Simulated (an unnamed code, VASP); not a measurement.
## InTe: VASP beside the unnamed code

Aim: how closely do two programs agree when they are given the same cell, functional and k mesh? The cell is taken from a series of runs on this material, whose earlier steps may have relaxed, scaled, displaced or heated it; both programs get it as it stands.

Method: plane waves, with VASP 6.6.1 beside it; PBE, in the unnamed code.

## Step 1: Set-up

The cell holds 4 atoms: 2 In and 2 Te. Its edges and angles: a = 4.383 Å, b = 4.482 Å, c = 34.500 Å, α = 90.0°, β = 90.0°, γ = 119.3°. Vacuum lies along c.

## Step 2: unnamed code: zone-centre phonons, PBE

The unnamed code runs on its PAW soft_1 files.

Second derivatives magnify differences that forces hide, and they need a tight electronic threshold.

Contents of input.yaml:

```yaml
crystal:
  lattice:
    - [4.383239342, 0.0, 0.0]
    - [-2.191619671, 3.9098765197, 0.0]
    - [0.0, 0.0, 34.500008]
  atoms:
    - { symbol: In, position: [0.3349090055, 0.6698180111, 0.3598187739] }
    - { symbol: In, position: [0.3349090055, 0.6698180111, 0.2778622376] }
    - { symbol: Te, position: [0.6650909945, 0.3301819889, 0.398880859] }
    - { symbol: Te, position: [0.6650909945, 0.3301819889, 0.2388001525] }
  periodic: [true, true, false]
kpoints:
  mp_grid: { grid: [9, 9, 1] }
hamiltonian:
  xc: pbe
  pseudopotentials: { kind: paw, paw: { folder: soft_1 } }
scf:
  occupations: { method: fixed }
output:
  eigenvalues: true
phonons:
  method: dfpt
```

Launch:

```bash
$ dft run input.yaml --threads 4 --pin off --max-ram 16384MiB --backend cpu --events-out ev --progress --plain --runs-dir out
```

Numbers of over 12 decimals in the logs are rounded to 6 here.

The program printed:

```text
Warning: crystal.symmetry: narrowed to the stabiliser of the run's FFT grids — unitary ops 4 → 2. A phonons.method: dfpt run fills in the rows of the dynamical matrix that it does not solve by its symmetry operations, which is exact only for operations that map its FFT grids onto themselves: filled in by any other, the frequencies could depend on the order in which like atoms are typed, or, by more than the grids' own error, on where the crystal sits among the grids' points. Excluded: 2 operations. The run can therefore solve more perturbations, solve them on more k-points, or both, and cost more. [rest of the remark cut]
Engine: dft, x86_64-unknown-linux-gnu
Pseudopotentials: kind: paw
Pseudopotential: In, paw, valence charge 13, recommended cutoff 420 eV (normal), soft_1/In.paw
Pseudopotential: Te, paw, valence charge 16, recommended cutoff 420 eV (normal), soft_1/Te.paw
Functional definition: PBE
  parameter kappa = 0.804
  parameter beta = 0.066725
  exchange = pbe_x(kappa = kappa, mu = beta*pi^2/3)
  correlation = pbe_c(beta = beta)
Crystal: 4 atoms, lattice volume = 591.259 Å³
Basis set: ecut = 420 eV, 11581 PW (Γ), exchange–correlation on 60×60×480 points (8 copies of the dense FFT grid, shifted against one another)
Bands: 35, of which v1, the nominal top of the filled ones, is band 29 counted from 1 (28 counted from 0)
Symmetry: 4 space group operations
k-points: 25 of 81 (irreducible under 2 space group operations, time reversal used)
Non-local potential: In, projectors of the file, l = 0: 2, l = 1: 2, l = 2: 2, l = 3: 1
Non-local potential: Te, projectors of the file, l = 0: 2, l = 1: 2, l = 2: 2, l = 3: 1
PAW form: soft (Blöchl's): semilocal exchange-correlation on the pseudo side does not see the compensation charge
PAW one-centre angular grid: In, 590 points (default); XC on 64 Gauss nodes
PAW one-centre angular grid: Te, 590 points (default); XC on 64 Gauss nodes
Initial density: superposition of atomic densities (neutral atoms: chi_scale 0, normalization atom)
Initial wavefunctions: pseudopotential atomic-orbital guess
Functional: x = pbe(κ = 0.804, μ = 0.219515), c = pbe(β = 0.066725)
iter 1 solved again at ethr=1.64e-3 eV; its pass at ethr=3.10e-3 eV (dr2=9.51e-1 eV) is discarded
SCF iter   1: F=—  HF=-25157.458919 eV  |F-HF|=—  |Δ(HF+E_count)|=         —  Δρ=1.01e-2  dr2=9.53e-1  ethr=1.64e-3  ⟨swp⟩=1.3  Hψ=4726  notcnv=0  defer=93
preconditioner: auto → Resta (q_TF=auto, 1.853 Å⁻¹)  ε∞=1.5  [insulator: Δε(μ)=1.150 eV  Ē_g=12.779 eV  n_scr=78 (ndim 8)  ℏωp=9.4 eV  f_vac=0.721  ε∞_Penn≈1.5  vacuum switching on, ρ_ref=1.2e-2 e/Å³]
SCF iter   2: F=—  HF=-25157.305052 eV  |F-HF|=—  |Δ(HF+E_count)|=   1.54e-1  Δρ=5.54e-3  dr2=2.89e-1  ethr=1.64e-3  ⟨swp⟩=3.9  Hψ=1522  notcnv=0  defer=100
SCF iter   3: F=—  HF=-25157.304544 eV  |F-HF|=—  |Δ(HF+E_count)|=   5.07e-4  Δρ=2.98e-3  dr2=1.87e-1  ethr=4.98e-4  ⟨swp⟩=4.1  Hψ=1837  notcnv=0  defer=100
SCF iter   4: F=—  HF=-25157.277875 eV  |F-HF|=—  |Δ(HF+E_count)|=   2.67e-2  Δρ=8.93e-4  dr2=4.05e-3  ethr=3.22e-4  ⟨swp⟩=3.0  Hψ=1088  notcnv=0  defer=100
SCF iter   5: F=—  HF=-25157.280184 eV  |F-HF|=—  |Δ(HF+E_count)|=   2.31e-3  Δρ=3.30e-4  dr2=7.43e-4  ethr=6.98e-6  ⟨swp⟩=3.5  Hψ=2047  notcnv=0  defer=100
SCF iter   6: F=—  HF=-25157.280130 eV  |F-HF|=—  |Δ(HF+E_count)|=   5.40e-5  Δρ=1.42e-4  dr2=7.68e-5  ethr=1.28e-6  ⟨swp⟩=2.4  Hψ=1477  notcnv=0  defer=100
SCF iter   7: F=—  HF=-25157.280191 eV  |F-HF|=—  |Δ(HF+E_count)|=   6.11e-5  Δρ=3.57e-5  dr2=1.27e-5  ethr=1.32e-7  ⟨swp⟩=3.2  Hψ=1812  notcnv=0  defer=100
SCF iter   8: F=—  HF=-25157.280191 eV  |F-HF|=—  |Δ(HF+E_count)|=   4.67e-7  Δρ=1.17e-5  dr2=1.30e-6  ethr=2.19e-8  ⟨swp⟩=2.2  Hψ=1489  notcnv=0  defer=99
SCF iter   9: F=—  HF=-25157.280284 eV  |F-HF|=—  |Δ(HF+E_count)|=   9.30e-5  Δρ=2.46e-6  dr2=4.08e-8  ethr=2.24e-9  ⟨swp⟩=3.2  Hψ=1730  notcnv=0  defer=99
SCF iter  10: F=—  HF=-25157.280284 eV  |F-HF|=—  |Δ(HF+E_count)|=   4.61e-9  Δρ=8.67e-7  dr2=5.30e-9  ethr=7.03e-11  ⟨swp⟩=3.0  Hψ=1661  notcnv=0  defer=99
SCF iter  11: F=-25157.280284 eV  HF=-25157.280284 eV  |F-HF|=7.28e-11  |Δ(HF+E_count)|=  5.31e-10  Δρ=1.19e-7  dr2=9.53e-11  ethr=1.00e-12  ⟨swp⟩=26.8  Hψ=9922  notcnv=0
SCF 1 converged in 11 iterations: F = -25157.280284 eV  dr2 = 9.53e-11
  greatest PAW one-centre occupation: 0.998 electrons in one spin orbital (limit 2), on the Te atom at site 3 (counted from 0), in its partial waves of l = 2
DFPT response loops at Γ: preconditioner auto → none (the input reference at scf.mixing.eps_inf says where Resta's filter doesn't serve); β = 0.50; Broyden in place of MSR1
SCF converged after 11 iterations
Free energy (F): -25157.280284 eV
Harris-Foulkes:  -25157.280284 eV  (|F-HF|=7.28e-11)
Internal energy: -25157.280284 eV  (E = F + TS)
E sigma→0 (E₀):  -25157.280284 eV
Fermi energy:    -5.358588 eV
--- Per-component energies (eV) ---
  E_band       = -1386.720286
  E_kinetic    = 777.351949
  E_local      = -112297.718482  (includes V_loc(G=0)·N_el)
  E_nonlocal   = 786.051193
  E_hartree    = 55537.171741
  E_xc         = -528.380347
  E_vxc        = -379.172278  (∫ρ·V_xc dr)
  E_paw        = -17761.622424  (= ΣΔE_a)
  E_vpaw       = -1347.577412  (= ΣTr[D̂ρ^β])
  E_aug_tail   = 0.000492  (compensation charges beyond the density's cutoff)
  E_ewald      = 48329.865593
  E_smearing   = -0.000000  (= −TS)
  E_closure    = -0.000000  (closes the sum)
  Σ components = -25157.280284   (vs F -25157.280284, Δ=0.00e0)
--- Band table (eV; the first three rows and the last of 25) ---
  k-point 0: bands = [... 25 lower, -5.9305, -5.8798, -5.7710, -5.4231, -4.2768, -3.3808, -1.8535 (-1.8535°), -1.7408 (-1.7408°), ... 2 higher]
  k-point 1: bands = [... 25 lower, -6.4844, -6.0193, -5.8919, -5.3677, -3.7138, -2.8368, -2.1518, -1.5751 (-1.5751°), ... 2 higher]
  k-point 2: bands = [... 25 lower, -6.9498, -6.3258, -6.1635, -5.5116, -3.3107, -2.9604, -1.6294, -1.2684 (-1.2684°), ... 2 higher]
  k-point 24: bands = [... 25 lower, -7.5598, -7.3294, -6.7110, -5.9777, -3.1925, -2.6370, -1.9482, -1.1830, ... 2 higher]
  ° read free of the cell's end (the report's vacuum.weakly_bound_levels)
--- Phonons (Γ-DFPT): 12 representative perturbations + reference, on 25 of 81 k-points (Σ response iterations 48) ---
  ASR residual: 1.604e-4 → 0.000e0 eV/Å²; symmetrization residual: 5.622e-5 eV/Å²
  The last average, over the group as it would stand without the narrowing to the FFT grids, took up to 2.271e-5 eV/Å² of the zone centre's force constants
  ASR residual per site (eV/Å²): 1.32e-4 1.43e-4 1.60e-4 1.56e-4
  Γ frequencies (cm⁻¹): 0.00 0.00 0.00 30.79 31.47 77.79 126.09 128.50 131.12 132.77 147.57 189.72
  non-analytic LO–TO correction: not included (Born effective charges unavailable; polar crystals: no LO–TO splitting at Γ)
```

It took 2.1 min on 4 threads of Intel Xeon Platinum 8488C (Sapphire Rapids), shared host; peak memory 2.3 GiB.

## Step 3: VASP: zone-centre phonons, PBE

The same cell, functional and mesh now go to VASP, with its own data sets.

Lines of VASP's logs that name or quote its potential files are left out.

Contents of INCAR:

```
SYSTEM = InTe
PREC = Accurate
ENCUT = 500
EDIFF = 1E-08
NELM = 120
ISMEAR = 0
SIGMA = 0.01
LREAL = .FALSE.
ALGO = Normal
GGA = PE
NBANDS = 25
LORBIT = 11
LWAVE = .FALSE.
LCHARG = .FALSE.
ISIF = 2
IBRION = 8
LASPH = .TRUE.
GGA_COMPAT = .FALSE.
EFERMI = MIDGAP
NELMDL = -8
KPAR = 2
```

Contents of POSCAR:

```
InTe
1.0
    4.3832393420      0.0000000000      0.0000000000
   -2.1916196710      3.9098765197      0.0000000000
    0.0000000000      0.0000000000     34.5000080000
In Te
2 2
Direct
    0.3349090055      0.6698180111      0.3598187739
    0.3349090055      0.6698180111      0.2778622376
    0.6650909944      0.3301819889      0.3988808590
    0.6650909944      0.3301819889      0.2388001525
```

Contents of KPOINTS:

```
Automatic mesh
0
Gamma
9 9 1
0 0 0
```

PAW data sets: In_d and Te (PBE family, release 64).

Launch:

```bash
$ mpirun -np 2 vasp_std
```

The program printed:

```text
[banner, memory and clock lines left out]
running    2 mpi-ranks, on    1 nodes
 distrk:  each k-point on    1 cores,    2 groups
 distr:  one band on    1 cores,    1 groups

 POSCAR found type information on POSCAR InTe
 POSCAR found :  2 types and       4 ions
 LDA part: xc-table for (Slater+PW92), standard interpolation
 POSCAR, INCAR and KPOINTS ok, starting setup
 FFT: planning ... GRIDC
 FFT: planning ... GRID_SOFT
 FFT: planning ... GRID
 WAVECAR not read
 entering main loop
       N       E                     dE             d eps       ncg     rms          rms(c)
DAV:   1     0.271905202119E+03    0.27191E+03   -0.13777E+04  1442   0.108E+03
DAV:   2     0.123737923647E+02   -0.25953E+03   -0.25605E+03  1497   0.269E+02
DAV:   3    -0.120159242240E+02   -0.24390E+02   -0.24297E+02  1585   0.107E+02
DAV:   4    -0.129262650124E+02   -0.91034E+00   -0.90987E+00  1690   0.248E+01
DAV:   5    -0.129468833811E+02   -0.20618E-01   -0.20618E-01  1927   0.355E+00
DAV:   6    -0.129477162228E+02   -0.83284E-03   -0.83284E-03  1916   0.577E-01
DAV:   7    -0.129477409410E+02   -0.24718E-04   -0.24718E-04  1960   0.915E-02
DAV:   8    -0.129477421611E+02   -0.12201E-05   -0.12197E-05  1868   0.177E-02    0.675E+00
DAV:   9    -0.127582514593E+02    0.18949E+00   -0.41297E-01  1624   0.759E+00    0.441E+00
DAV:  10    -0.127498707396E+02    0.83807E-02   -0.30978E-01  1772   0.382E+00    0.937E-01
DAV:  11    -0.127439716261E+02    0.58991E-02   -0.28794E-02  1592   0.181E+00    0.707E-01
DAV:  12    -0.127444117924E+02   -0.44017E-03   -0.42610E-03  1655   0.370E-01    0.226E-01
DAV:  13    -0.127447432971E+02   -0.33150E-03   -0.42422E-04  1593   0.127E-01    0.565E-02
DAV:  14    -0.127448982080E+02   -0.15491E-03   -0.15471E-04  1421   0.603E-02    0.270E-02
[...]
DAV:  23    -0.127451577904E+02   -0.17908E-05   -0.14740E-08  1195   0.372E-04    0.339E-04
DAV:  24    -0.127451584623E+02   -0.67184E-06   -0.24286E-08  1122   0.368E-04    0.236E-04
DAV:  25    -0.127451589524E+02   -0.49011E-06   -0.10172E-09  1019   0.196E-04    0.560E-05
DAV:  26    -0.127451592672E+02   -0.31481E-06    0.92363E-10   965   0.138E-04    0.188E-04
DAV:  27    -0.127451594102E+02   -0.14305E-06    0.26790E-09  1044   0.105E-04    0.400E-05
DAV:  28    -0.127451594570E+02   -0.46736E-07    0.37870E-09  1064   0.609E-05    0.618E-05
DAV:  29    -0.127451594753E+02   -0.18356E-07    0.40582E-09  1005   0.469E-05    0.701E-06
DAV:  30    -0.127451594799E+02   -0.45593E-08    0.41230E-09   918   0.288E-05
   1 F= -.12745159E+02 E0= -.12745159E+02  d E =0.000000E+00
 Linear response reoptimize wavefunctions to high precision
DAV:   1    -0.127451594808E+02   -0.87584E-09    0.41402E-09   874   0.179E-05
DAV:   2    -0.127451594808E+02   -0.72760E-11    0.41314E-09   724   0.109E-05
DAV:   3    -0.127451594807E+02    0.45475E-10    0.41337E-09   690   0.785E-06
 Linear response DOF=           6
 Linear response progress:
  Degree of freedom:   1/  6
       N       E                     dE             d eps       ncg     rms          rms(c)
RMM:   1    -0.232350571445E+00   -0.23235E+00   -0.13495E-01  2965   0.409E+00
RMM:   2    -0.234764862611E+00   -0.24143E-02   -0.14786E-02  3389   0.870E-01    0.928E-02
RMM:   3    -0.234773836014E+00   -0.89734E-05   -0.17639E-03  3720   0.282E-01    0.420E-02
RMM:   4    -0.234632327093E+00    0.14151E-03   -0.16822E-04  3861   0.970E-02    0.269E-02
RMM:   5    -0.234595042558E+00    0.37285E-04   -0.25005E-05  3749   0.357E-02    0.556E-03
RMM:   6    -0.234579290554E+00    0.15752E-04   -0.54259E-06  3948   0.140E-02    0.166E-03
RMM:   7    -0.234576741461E+00    0.25491E-05   -0.36313E-07  3957   0.510E-03    0.654E-04
RMM:   8    -0.234574971043E+00    0.17704E-05    0.40950E-07  4048   0.228E-03    0.221E-04
RMM:   9    -0.234574930666E+00    0.40378E-07   -0.65516E-08  4336   0.100E-03    0.185E-04
RMM:  10    -0.234574960805E+00   -0.30139E-07    0.11030E-07  4152   0.520E-04    0.473E-05
RMM:  11    -0.234575124859E+00   -0.16405E-06   -0.23012E-08  4147   0.297E-04    0.779E-05
RMM:  12    -0.234575101208E+00    0.23651E-07   -0.44204E-09  4376   0.168E-04    0.129E-04
RMM:  13    -0.234575158794E+00   -0.57586E-07   -0.39111E-08  4015   0.107E-04    0.706E-05
RMM:  14    -0.234575150266E+00    0.85282E-08    0.21550E-08  4187   0.716E-05    0.573E-05
 first order change of Fermi-energy  -0.43541E-03
 force on displaced ion       1 direction 1 :  -3.849   0.007  -0.022
 Linear response progress:
  Degree of freedom:   2/  6
       N       E                     dE             d eps       ncg     rms          rms(c)
RMM:   1    -0.232709516718E+00   -0.23271E+00   -0.13805E-01  1803   0.406E+00
RMM:   2    -0.235056028714E+00   -0.23465E-02   -0.14619E-02  2058   0.869E-01    0.944E-02
RMM:   3    -0.235073392152E+00   -0.17363E-04   -0.17788E-03  2260   0.284E-01    0.427E-02
RMM:   4    -0.234929490569E+00    0.14390E-03   -0.16947E-04  2345   0.995E-02    0.273E-02
RMM:   5    -0.234891146413E+00    0.38344E-04   -0.30075E-05  2302   0.362E-02    0.474E-03
RMM:   6    -0.234877294302E+00    0.13852E-04   -0.70067E-06  2435   0.143E-02    0.190E-03
RMM:   7    -0.234876480628E+00    0.81367E-06   -0.22260E-06  2415   0.514E-03    0.141E-03
RMM:   8    -0.234874329760E+00    0.21509E-05   -0.12252E-06  2292   0.248E-03    0.443E-04
[...]
RMM:   4    -0.249367068485E+00    0.24113E-03   -0.29144E-04  2302   0.111E-01    0.355E-02
RMM:   5    -0.249217226571E+00    0.14984E-03   -0.54234E-05  2220   0.475E-02    0.103E-02
RMM:   6    -0.249192440484E+00    0.24786E-04   -0.14441E-05  2377   0.206E-02    0.518E-03
RMM:   7    -0.249199455345E+00   -0.70149E-05   -0.26859E-06  2327   0.813E-03    0.453E-03
RMM:   8    -0.249205551700E+00   -0.60964E-05   -0.83309E-07  2439   0.333E-03    0.396E-03
RMM:   9    -0.249209397932E+00   -0.38462E-05   -0.50833E-08  2179   0.171E-03    0.879E-04
RMM:  10    -0.249212195492E+00   -0.27976E-05    0.26853E-08  2416   0.107E-03    0.760E-04
RMM:  11    -0.249211433794E+00    0.76170E-06    0.43664E-09  2583   0.502E-04    0.252E-04
RMM:  12    -0.249211343837E+00    0.89957E-07   -0.44364E-08  2502   0.232E-04    0.248E-04
RMM:  13    -0.249211134025E+00    0.20981E-06   -0.84312E-08  2231   0.131E-04    0.227E-04
RMM:  14    -0.249211122368E+00    0.11657E-07   -0.65415E-08  2213   0.499E-04    0.443E-04
RMM:  15    -0.249211097422E+00    0.24946E-07   -0.16902E-08  2255   0.123E-04    0.308E-04
RMM:  16    -0.249211277614E+00   -0.18019E-06   -0.87935E-08  2207   0.202E-04    0.606E-04
RMM:  17    -0.249211374692E+00   -0.97078E-07   -0.81749E-08  2143   0.161E-04    0.113E-03
RMM:  18    -0.249211337420E+00    0.37272E-07    0.78676E-08  2068   0.996E-05    0.875E-04
RMM:  19    -0.249211415776E+00   -0.78356E-07    0.45864E-08  2149   0.701E-05    0.590E-04
RMM:  20    -0.249211506166E+00   -0.90390E-07    0.40593E-08  2234   0.508E-05    0.380E-04
RMM:  21    -0.249211601015E+00   -0.94849E-07    0.28461E-08  2181   0.610E-05    0.841E-05
RMM:  22    -0.249211597312E+00    0.37033E-08    0.29480E-08  2307   0.472E-05    0.796E-05
 first order change of Fermi-energy   0.20235E+00
 force on displaced ion       1 direction 3 :   0.000   0.132  -9.191
 Linear response progress:
  Degree of freedom:   4/  6
       N       E                     dE             d eps       ncg     rms          rms(c)
RMM:   1    -0.474608333821E-01   -0.47461E-01    0.57773E-02  3935   0.100E+00
RMM:   2    -0.456812796232E-01    0.17796E-02    0.62801E-04  3395   0.398E-01    0.910E-02
RMM:   3    -0.462666496193E-01   -0.58537E-03   -0.11874E-03  3874   0.146E-01    0.420E-02
RMM:   4    -0.463696232704E-01   -0.10297E-03   -0.10041E-04  3845   0.550E-02    0.275E-02
RMM:   5    -0.464296210077E-01   -0.59998E-04   -0.12439E-05  3769   0.215E-02    0.719E-03
RMM:   6    -0.464342591279E-01   -0.46381E-05   -0.14396E-06  3849   0.750E-03    0.322E-03
RMM:   7    -0.464305353781E-01    0.37237E-05    0.10281E-07  3667   0.319E-03    0.658E-04
RMM:   8    -0.464322768806E-01   -0.17415E-05   -0.12758E-07  3932   0.110E-03    0.538E-04
RMM:   9    -0.464323596114E-01   -0.82731E-07    0.13746E-07  4344   0.380E-04    0.597E-04
RMM:  10    -0.464325563542E-01   -0.19674E-06    0.75496E-08  3953   0.163E-04    0.858E-04
RMM:  11    -0.464328024613E-01   -0.24611E-06    0.15158E-09  3575   0.317E-04    0.641E-04
RMM:  12    -0.464327327198E-01    0.69741E-07    0.11509E-07  3852   0.834E-05    0.403E-04
RMM:  13    -0.464326223391E-01    0.11038E-06    0.23609E-08  3218   0.602E-05    0.447E-05
RMM:  14    -0.464326219551E-01    0.38406E-09   -0.18179E-08  4046   0.314E-05    0.348E-05
 first order change of Fermi-energy  -0.14506E-03
 force on displaced ion       3 direction 1 :  -3.973  -0.004   0.002
 Linear response progress:
  Degree of freedom:   5/  6
       N       E                     dE             d eps       ncg     rms          rms(c)
RMM:   1    -0.478672938529E-01   -0.47867E-01    0.59412E-02  2370   0.101E+00
RMM:   2    -0.460411832438E-01    0.18261E-02    0.58460E-04  2074   0.400E-01    0.936E-02
RMM:   3    -0.466347134579E-01   -0.59353E-03   -0.12001E-03  2366   0.147E-01    0.435E-02
RMM:   4    -0.467412084891E-01   -0.10650E-03   -0.10704E-04  2351   0.566E-02    0.271E-02
RMM:   5    -0.468043978779E-01   -0.63189E-04   -0.14290E-05  2290   0.231E-02    0.634E-03
RMM:   6    -0.468029064410E-01    0.14914E-05   -0.18477E-06  2333   0.732E-03    0.337E-03
RMM:   7    -0.467986794079E-01    0.42270E-05   -0.33137E-07  2230   0.327E-03    0.518E-04
RMM:   8    -0.468009139396E-01   -0.22345E-05   -0.54787E-08  2443   0.112E-03    0.654E-04
RMM:   9    -0.468010323946E-01   -0.11846E-06    0.11836E-07  2607   0.375E-04    0.664E-04
RMM:  10    -0.468010348284E-01   -0.24338E-08   -0.63798E-08  2347   0.157E-04    0.548E-04
 first order change of Fermi-energy   0.62509E-02
 force on displaced ion       3 direction 2 :  -0.000  -3.877   0.124
 Linear response progress:
  Degree of freedom:   6/  6
       N       E                     dE             d eps       ncg     rms          rms(c)
RMM:   1    -0.703929543643E-01   -0.70393E-01    0.65736E-02  2396   0.990E-01
RMM:   2    -0.693486132882E-01    0.10443E-02   -0.16573E-04  1978   0.375E-01    0.909E-02
RMM:   3    -0.694213647068E-01   -0.72751E-04   -0.49788E-04  2311   0.165E-01    0.468E-02
RMM:   4    -0.694304279596E-01   -0.90633E-05   -0.68162E-05  2379   0.499E-02    0.357E-02
RMM:   5    -0.693793826315E-01    0.51045E-04   -0.45106E-05  2306   0.298E-02    0.783E-03
RMM:   6    -0.693712503813E-01    0.81323E-05   -0.68425E-06  2312   0.101E-02    0.744E-03
RMM:   7    -0.693693065352E-01    0.19438E-05   -0.14080E-06  2327   0.372E-03    0.505E-03
RMM:   8    -0.693681685494E-01    0.11380E-05   -0.50389E-07  2170   0.188E-03    0.300E-03
RMM:   9    -0.693686368732E-01   -0.46832E-06   -0.65032E-07  2278   0.142E-03    0.131E-03
RMM:  10    -0.693680934713E-01    0.54340E-06   -0.29136E-07  2275   0.558E-04    0.402E-04
RMM:  11    -0.693690774752E-01   -0.98400E-06   -0.22505E-07  2291   0.337E-04    0.426E-04
RMM:  12    -0.693709970062E-01   -0.19195E-05   -0.79747E-08  2137   0.552E-04    0.345E-04
RMM:  13    -0.693712077124E-01   -0.21071E-06   -0.19556E-07  2349   0.175E-04    0.281E-04
RMM:  14    -0.693716326490E-01   -0.42494E-06   -0.89128E-08  2160   0.239E-04    0.719E-05
RMM:  15    -0.693717065805E-01   -0.73931E-07    0.41759E-08  2370   0.931E-05    0.691E-05
RMM:  16    -0.693716044416E-01    0.10214E-06    0.25956E-09  2237   0.102E-04    0.487E-05
RMM:  17    -0.693716256367E-01   -0.21195E-07   -0.76679E-09  2350   0.475E-05    0.268E-05
RMM:  18    -0.693716302952E-01   -0.46585E-08   -0.20523E-08  2408   0.482E-05    0.141E-05
 first order change of Fermi-energy  -0.21026E+00
 force on displaced ion       3 direction 3 :  -0.000   0.116  -4.795
 Linear response finished
```

(Part 1 of 2 ends here.)

[Lines on the potential files, build, host, timing and source positions are cut from VASP's logs without a mark.]

[Logs are printed without paths, hosts, clocks, repeated set-up lines and the standing remarks that a program may print on its own settings, such as how far it seeks lower states.]

[Hosts, paths, dates, database ids (printed as entryN), source tags and the programs' standing remarks are cut or masked in the printed files.]

[VASP runs that did not converge can be left out without a line of their own.]
